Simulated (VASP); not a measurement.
A convergence study with VASP on NiSi2 (fluorite): a few settings are varied, all else stays as given below, so the limit is that of these other settings. The cell's lengths are 1 % over those of the tabulated start and one atom is moved, so it is off equilibrium.

```yaml
crystal:
  lattice:
    - [0.00000, 2.73205, 2.73205]
    - [2.73205, 0.00000, 2.73205]
    - [2.73205, 2.73205, 0.00000]
  atoms:
    - { symbol: Si, position: [0.25000, 0.25000, 0.25000] }
    - { symbol: Si, position: [0.75000, 0.75000, 0.75000] }
    - { symbol: Ni, position: [0.98891, 0.01109, 0.01109] }
```

Method: PBEsol GGA, VASP's PBE PAW potentials (set 64) (plane waves; VASP 6.6.1). The last row used: ADDGRID = .TRUE., 500 eV cut-off, 11×11×11 Γ-centred mesh, first-order Methfessel-Paxton smearing of 0.10 eV, potentials Si Ni.

| setting | E (eV/atom) | pressure (GPa) | largest force (eV/Å) | plane waves |
|---|---|---|---|---|
| ADDGRID = unset, ENCUT = 200, PREC = Low | -6.1419 | -37.02 | 0.466 | 271 |
| ADDGRID = unset, ENCUT = 200, PREC = Normal | -6.1418 | -37.04 | 0.452 | 271 |
| ADDGRID = .TRUE., ENCUT = 200, PREC = Normal | -6.1418 | -37.03 | 0.457 | 271 |
| ADDGRID = unset, ENCUT = 200, PREC = Accurate | -6.1405 | -37.15 | 0.459 | 271 |
| ADDGRID = .TRUE., ENCUT = 200, PREC = Accurate | -6.1406 | -37.15 | 0.457 | 271 |
| ADDGRID = unset, ENCUT = 300, PREC = Low | ___ | -5.98 | ___ | 531 |
| ADDGRID = unset, ENCUT = 300, PREC = Normal | -6.3105 | -5.98 | 0.515 | 531 |
| ADDGRID = .TRUE., ENCUT = 300, PREC = Normal | -6.3105 | ___ | 0.518 | 531 |
| ADDGRID = unset, ENCUT = 300, PREC = Accurate | -6.3108 | -5.98 | 0.517 | 531 |
| ADDGRID = .TRUE., ENCUT = 300, PREC = Accurate | -6.3107 | -5.98 | 0.517 | 531 |
| ADDGRID = unset, ENCUT = 400, PREC = Low | -6.3120 | -5.92 | 0.529 | 751 |
| ADDGRID = unset, ENCUT = 400, PREC = Normal | -6.3119 | -5.93 | 0.519 | 751 |
| ADDGRID = .TRUE., ENCUT = 400, PREC = Normal | -6.3119 | -5.92 | 0.519 | 751 |
| ADDGRID = unset, ENCUT = 400, PREC = Accurate | -6.3119 | -5.92 | 0.519 | 751 |
| ADDGRID = .TRUE., ENCUT = 400, PREC = Accurate | -6.3119 | -5.92 | 0.519 | 751 |
| ADDGRID = unset, ENCUT = 500, PREC = Low | -6.3113 | -5.77 | 0.528 | 1044 |
| ADDGRID = unset, ENCUT = 500, PREC = Normal | -6.3113 | -5.77 | 0.519 | 1044 |
| ADDGRID = .TRUE., ENCUT = 500, PREC = Normal | -6.3113 | -5.77 | 0.519 | 1044 |
| ADDGRID = unset, ENCUT = 500, PREC = Accurate | -6.3113 | -5.77 | 0.518 | 1044 |
| ADDGRID = .TRUE., ENCUT = 500, PREC = Accurate | -6.3113 | -5.77 | 0.519 | 1044 |

### Question
Some entries are withheld; supply them.

### Answer

- ADDGRID = .TRUE., ENCUT = 300, PREC = Normal, pressure (GPa): -5.99
- ADDGRID = unset, ENCUT = 300, PREC = Low, E (eV/atom): -6.3106
- ADDGRID = unset, ENCUT = 300, PREC = Low, largest force (eV/Å): 0.527

Left out are rungs that failed or repeat a setting and relaxations that didn't move; long series are thinned to 24 rows.

The compound is NiSi2 in the fluorite structure. The cell was not relaxed at this level, it is distorted from the ideal structure. The run is not spin-polarised, so no magnetic state was tried.
